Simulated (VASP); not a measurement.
Output of a VASP run:

OSZICAR:
```
       N       E                     dE             d eps       ncg     rms          rms(c)
DAV:   1     0.399554247580E+03    0.39955E+03   -0.29226E+04  1320   0.165E+03
DAV:   2    -0.160660927748E+01   -0.40116E+03   -0.38952E+03  1444   0.373E+02
DAV:   3    -0.250102031013E+02   -0.23404E+02   -0.23166E+02  1470   0.883E+01
DAV:   4    -0.253078947687E+02   -0.29769E+00   -0.29720E+00  1441   0.107E+01
DAV:   5    -0.253104549632E+02   -0.25602E-02   -0.25598E-02  1529   0.982E-01    0.242E+01
DAV:   6    -0.213884116956E+02    0.39220E+01   -0.24194E+01  1623   0.373E+01    0.138E+01
DAV:   7    -0.211857434597E+02    0.20267E+00   -0.21541E+00  1390   0.123E+01    0.999E+00
DAV:   8    -0.212952122783E+02   -0.10947E+00   -0.14658E+00  1455   0.653E+00    0.412E+00
DAV:   9    -0.211679985779E+02    0.12721E+00   -0.35062E-01  1662   0.386E+00    0.122E+00
DAV:  10    -0.211635637218E+02    0.44349E-02   -0.58847E-02  1350   0.135E+00    0.153E-01
DAV:  11    -0.211636829814E+02   -0.11926E-03   -0.80649E-04  1567   0.166E-01    0.117E-01
DAV:  12    -0.211637242007E+02   -0.41219E-04   -0.90891E-05  1440   0.853E-02    0.634E-02
DAV:  13    -0.211637101870E+02    0.14014E-04   -0.68128E-05  1816   0.718E-02    0.114E-02
DAV:  14    -0.211637111712E+02   -0.98427E-06   -0.10841E-05  1343   0.199E-02    0.951E-03
DAV:  15    -0.211637106856E+02    0.48561E-06   -0.16947E-06  1365   0.802E-03    0.647E-04
DAV:  16    -0.211637106276E+02    0.57976E-07   -0.68275E-08   730   0.226E-03
   1 F= -.23344052E+02 E0= -.23344222E+02  d E =0.507634E-03
```

OUTCAR:
```
------------------------ aborting loop because EDIFF is reached ----------------------------------------
  Edisp (eV):   -2.18034
  FORCE on cell =-STRESS in cart. coord.  units (eV):
  Direction    XX          YY          ZZ          XY          YZ          ZX
  --------------------------------------------------------------------------------------
  Total       3.66950     3.66950     3.66950     0.00000    -0.00000     0.00000
  in kB      58.55915    58.55915    58.55915     0.00000    -0.00000     0.00000
  external pressure =       58.56 kB  Pullay stress =        0.00 kB
  volume of cell :      100.40
      direct lattice vectors                 reciprocal lattice vectors
     4.647731837  0.000000000  0.000000000     0.215158713  0.000000000  0.000000000
     0.000000000  4.647731837  0.000000000     0.000000000  0.215158713  0.000000000
     0.000000000  0.000000000  4.647731837     0.000000000  0.000000000  0.215158713
  FREE ENERGIE OF THE ION-ELECTRON SYSTEM (eV)
  ---------------------------------------------------
  free  energy   TOTEN  =       -23.3440524740 eV

  energy  without entropy=      -23.3445601083  energy(sigma->0) =      -23.34422169
```
(Selected blocks of OUTCAR.)

**POSCAR**
```
Ag2O
1
    4.6477318368     0.0000000000     0.0000000000
    0.0000000000     4.6477318368     0.0000000000
    0.0000000000     0.0000000000     4.6477318368
Ag O
4 2
Direct
  0.7500000000   0.2500000000   0.7500000000
  0.2500000000   0.7500000000   0.7500000000
  0.7500000000   0.7500000000   0.2500000000
  0.2500000000   0.2500000000   0.2500000000
  1.0000000000   0.0000000000   0.0000000000
  0.5000000000   0.5000000000   0.5000000000
```

### Question
Reconstruct the remaining input files.

### Answer
This is not unique; one that fits is the input of the run itself, PBE GGA with D4 dispersion, plane waves, VASP's PBE PAW potentials (set 64).

### INCAR
```
! general
SYSTEM =Ag2O
PREC   =Accurate
ENCUT  =520
LREAL  =.False.
LASPH  =.True.

! electronic loop
EDIFF  =1E-7
NELM   =100
ALGO   =Normal
LMAXMIX=4

! smearing
ISMEAR =1
SIGMA  =0.1

! functional
GGA    =PE
IVDW   =13

! ions
ISIF   =2

! output
LWAVE  =.False.
LCHARG =.False.
```

### KPOINTS
```
Automatic mesh
0
Gamma
7 7 7
0 0 0
```

POTCAR, in this order: Ag O (PBE.64 set). Program: vasp_std.

The compound is Ag2O in the cuprite structure. This cell is one point of a volume scan, at 0.94 of the reference volume.
